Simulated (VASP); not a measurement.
Level of theory: PBE0 hybrid, VASP's PBE PAW potentials (set 64) (plane waves; VASP).

Input for VASP

### POSCAR
```
SiO2
4.2543360
  1.0000000000   0.0000000000   0.0000000000
  0.0000000000   1.0000000000   0.0000000000
  0.0000000000   0.0000000000   0.6362819016
Si O
2 4
direct
  0.5000000000   0.5000000000   0.5000000000
  0.0000000000   0.0000000000   0.0000000000
  0.6931600000   0.6931600000   0.0000000000
  0.3068400000   0.3068400000   0.0000000000
  0.8068400000   0.1931600000   0.5000000000
  0.1931600000   0.8068400000   0.5000000000
```

### KPOINTS
```
Automatic mesh
0
Gamma
5 5 8
0 0 0
```

### INCAR
```
ISIF  =  2   ! forces and stress, cell fixed
LCHARG  =  .False.
AEXX  =  0.25
EDIFF  =  1E-6
ISYM  =  3
LHFCALC  =  .True.
LASPH  =  .True.   ! aspherical one-centre terms
HFRCUT  =  -1
SYSTEM  =  SiO2
ISMEAR  =  0   ! Gaussian
LREAL  =  .False.
NELM  =  100
ENCUT  =  400
SIGMA  =  0.01
GGA  =  PE   ! PBE
ALGO  =  Normal   ! blocked Davidson
PREC  =  Accurate
PRECFOCK  =  Fast
LWAVE  =  .False.
```

POTCAR, in this order: Si O (PBE.64 set). Program: vasp_std.

The run wrote:

OSZICAR:
```
       N       E                     dE             d eps       ncg     rms          rms(c)
DAV:   1    -0.274667411401E+03   -0.27467E+03   -0.15709E+04  1208   0.124E+03
DAV:   2    -0.457397814320E+03   -0.18273E+03   -0.17515E+03  1648   0.289E+02
DAV:   3    -0.463744526827E+03   -0.63467E+01   -0.63220E+01  1436   0.585E+01
DAV:   4    -0.463796082033E+03   -0.51555E-01   -0.51508E-01  1408   0.601E+00
DAV:   5    -0.660824460350E+02    0.39771E+03   -0.33604E+00  1324   0.164E+01    0.190E+01
DAV:   6    -0.599611556631E+02    0.61213E+01   -0.16784E+01  1300   0.310E+01    0.109E+01
DAV:   7    -0.605124409507E+02   -0.55129E+00   -0.33981E+00  1360   0.125E+01    0.516E+00
DAV:   8    -0.605153261530E+02   -0.28852E-02   -0.57326E-02  1388   0.200E+00    0.259E+00
DAV:   9    -0.604866293368E+02    0.28697E-01   -0.67052E-02  1380   0.220E+00    0.122E+00
DAV:  10    -0.604866234579E+02    0.58789E-05   -0.12841E-02  1368   0.946E-01    0.670E-01
DAV:  11    -0.604860200114E+02    0.60345E-03   -0.39053E-04  1388   0.217E-01    0.397E-01
DAV:  12    -0.604857994061E+02    0.22061E-03   -0.43383E-04  1392   0.170E-01    0.234E-01
DAV:  13    -0.604858054449E+02   -0.60388E-05   -0.11819E-04  1396   0.950E-02    0.141E-01
DAV:  14    -0.604858210475E+02   -0.15603E-04   -0.24736E-05  1396   0.551E-02    0.855E-02
DAV:  15    -0.604858323321E+02   -0.11285E-04   -0.10578E-05  1384   0.377E-02    0.524E-02
DAV:  16    -0.604858390327E+02   -0.67007E-05   -0.41436E-06  1344   0.234E-02    0.327E-02
DAV:  17    -0.604858424468E+02   -0.34140E-05   -0.15793E-06   848   0.144E-02    0.205E-02
DAV:  18    -0.604858440878E+02   -0.16410E-05   -0.81158E-07   728   0.106E-02    0.132E-02
DAV:  19    -0.604858448507E+02   -0.76294E-06   -0.29245E-07   736   0.625E-03
   1 F= -.60485845E+02 E0= -.60485845E+02  d E =-.249681E-66
```

**OUTCAR**
```
------------------------ aborting loop because EDIFF is reached ----------------------------------------
  FORCE on cell =-STRESS in cart. coord.  units (eV):
  Direction    XX          YY          ZZ          XY          YZ          ZX
  --------------------------------------------------------------------------------------
  Total       -6.7619096     -6.7619096     -7.6209820      0.0000000      0.0000000      0.0000000
  in kB     -221.1235583   -221.1235583   -249.2163813      0.0000000      0.0000000      0.0000000
  external PRESSURE =    -230.4878326 kB  Pullay stress =       0.0000000 kB
  volume of cell :       48.99
      direct lattice vectors                 reciprocal lattice vectors
     4.254336000  0.000000000  0.000000000     0.235054307  0.000000000  0.000000000
     0.000000000  4.254336000  0.000000000     0.000000000  0.235054307  0.000000000
     0.000000000  0.000000000  2.706957000     0.000000000  0.000000000  0.369418502
 POSITION                                       TOTAL-FORCE (eV/Angst)
 -----------------------------------------------------------------------------------
      2.12717      2.12717      1.35348         0.000000      0.000000      0.000000
      0.00000      0.00000      0.00000         0.000000      0.000000      0.000000
      2.94894      2.94894      0.00000        -0.200632     -0.200632      0.000000
      1.30540      1.30540      0.00000         0.200632      0.200632     -0.000000
      3.43257      0.82177      1.35348         0.200632     -0.200632      0.000000
      0.82177      3.43257      1.35348        -0.200632      0.200632      0.000000
 -----------------------------------------------------------------------------------
    total drift:                               -0.000001     -0.000000     -0.000000
  FREE ENERGIE OF THE ION-ELECTRON SYSTEM (eV)
  ---------------------------------------------------
  free  energy   TOTEN  =       -60.4858448507 eV

  energy  without entropy=      -60.4858448507  energy(sigma->0) =      -60.48584485

  exchange ACFDT corr.  =         0.00000000  see jH, gK, PRB 81, 115126
```
(Selected blocks of OUTCAR.)

File OUTCAR:
```
 val. band max:        5.7496753294   @ k =   0.0000   0.0000   0.0000

 cond. band min:      13.3185127780   @ k =   0.0000   0.0000   0.0000


 Fermi energy:         5.8692087284

 k-point     1 :       0.0000    0.0000    0.0000
  band No.  band energies     occupation
      1     -17.9472      2.00000
      2     -14.3913      2.00000
      3     -14.3913      2.00000
      4     -14.1831      2.00000
      5      -5.3016      2.00000
      6      -0.6478      2.00000
      7      -0.6478      2.00000
      8      -0.4487      2.00000
      9       0.4700      2.00000
     10       0.8397      2.00000
     11       2.8406      2.00000
     12       2.8406      2.00000
     13       3.3640      2.00000
     14       4.9691      2.00000
     15       4.9691      2.00000
     16       5.7497      2.00000
     17      13.3185      0.00000
     18      15.0811      0.00000
     19      16.7493      0.00000
     20      16.7493      0.00000

 k-point     2 :       0.2000    0.0000    0.0000
  band No.  band energies     occupation
      1     -17.7387      2.00000
      2     -15.1989      2.00000
      3     -14.2909      2.00000
      4     -13.7985      2.00000
      5      -4.9932      2.00000
      6      -1.6262      2.00000
      7      -0.5229      2.00000
      8       0.2690      2.00000
      9       0.6317      2.00000
     10       1.5697      2.00000
     11       2.4502      2.00000
     12       2.9286      2.00000
     13       3.4481      2.00000
     14       4.1213      2.00000
     15       4.8902      2.00000
     16       5.4483      2.00000
     17      13.9854      0.00000
     18      15.4058      0.00000
     19      16.8536      0.00000
     20      16.8588      0.00000

 k-point     3 :       0.4000    0.0000    0.0000
  band No.  band energies     occupation
      1     -17.1426      2.00000
      2     -16.2386      2.00000
      3     -14.0421      2.00000
      4     -13.7946      2.00000
      5      -4.1804      2.00000
...
```

At this cut-off the stress carries a Pulay error, which pulls relaxed volumes low.

The structure is rutile-type SiO2 (stishovite, the high-pressure phase with six-coordinate Si), not quartz, and comes from a computed database. The cell was not relaxed at this level. The run is one of a series of settings (HFRCUT = -1, HFSCREEN removed against the base run), some of them coarse on purpose.
